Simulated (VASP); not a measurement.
Here is the system:

```xyz
2
Lattice="1.3861 -2.4008 0.0000 1.3861 2.4008 0.0000 0.0000 0.0000 4.4856" Properties=species:S:1:pos:R:3 pbc="T T T"
Re     1.3861     0.8003     1.1214
Re     1.3861    -0.8003     3.3642
```

Calculation: PBE GGA, VASP's PBE PAW potentials (set 64) (plane waves; VASP). Settings: 480 eV cut-off, 18×18×10 Γ-centred mesh, first-order Methfessel-Paxton smearing of 0.10 eV, potentials Re.

Each row applies one change to this cell, which was relaxed at other settings and keeps the small stress of the first row; at a fixed cut-off the stress holds a Pulay part, so it need not integrate to ΔE exactly. Stress is in GPa, positive when the cell is compressed.

| change | ΔE (meV/atom) | σxx | σyy | σzz | largest shear component, with its sign (GPa) | largest force (eV/Å) |
|---|---|---|---|---|---|---|
| none | 0.0 | 0.22 | 0.22 | -0.32 | 0.00 | 0.000 |
| isotropic strain of +0.5 % | 3.7 | -5.16 | -5.16 | -5.75 | 0.00 | 0.000 |
| isotropic strain of -0.5 % | 4.1 | 6.01 | 6.01 | 5.50 | 0.00 | 0.000 |
| isotropic strain of +1.0 % | 14.8 | -10.16 | -10.16 | -10.77 | 0.00 | 0.000 |
| isotropic strain of -1.0 % | … | … | … | … | … | … |
| isotropic strain of +1.5 % | 32.9 | -14.79 | -14.79 | -15.45 | 0.00 | 0.000 |
| isotropic strain of -1.5 % | 37.5 | 18.92 | 18.92 | 18.42 | 0.00 | 0.000 |
| isotropic strain of +2.0 % | … | … | … | … | … | … |
| isotropic strain of -2.0 % | 67.7 | 26.12 | 26.12 | 25.58 | 0.00 | 0.000 |
| isotropic strain of +2.5 % | 88.7 | -23.03 | -23.03 | -23.78 | 0.00 | 0.000 |
| isotropic strain of -2.5 % | 107.5 | 33.79 | 33.79 | 33.21 | 0.00 | 0.000 |
| isotropic strain of +3.0 % | 125.7 | -26.69 | -26.69 | -27.47 | 0.00 | 0.000 |
| isotropic strain of -3.0 % | 157.3 | 42.03 | 42.03 | 41.38 | 0.00 | 0.000 |

### Question
Complete the blanks.

### Answer

- isotropic strain of +2.0 %, ΔE (meV/atom): 57.7
- isotropic strain of +2.0 %, σxx: -19.07
- isotropic strain of +2.0 %, σyy: -19.07
- isotropic strain of +2.0 %, σzz: -19.77
- isotropic strain of +2.0 %, largest shear component, with its sign (GPa): 0.00
- isotropic strain of +2.0 %, largest force (eV/Å): 0.000
- isotropic strain of -1.0 %, ΔE (meV/atom): 16.5
- isotropic strain of -1.0 %, σxx: 12.24
- isotropic strain of -1.0 %, σyy: 12.24
- isotropic strain of -1.0 %, σzz: 11.74
- isotropic strain of -1.0 %, largest shear component, with its sign (GPa): 0.00
- isotropic strain of -1.0 %, largest force (eV/Å): 0.000

Failed runs are left out, and for metals the shear rows, which the mesh's noise covers.

The compound is Re in the hcp structure.
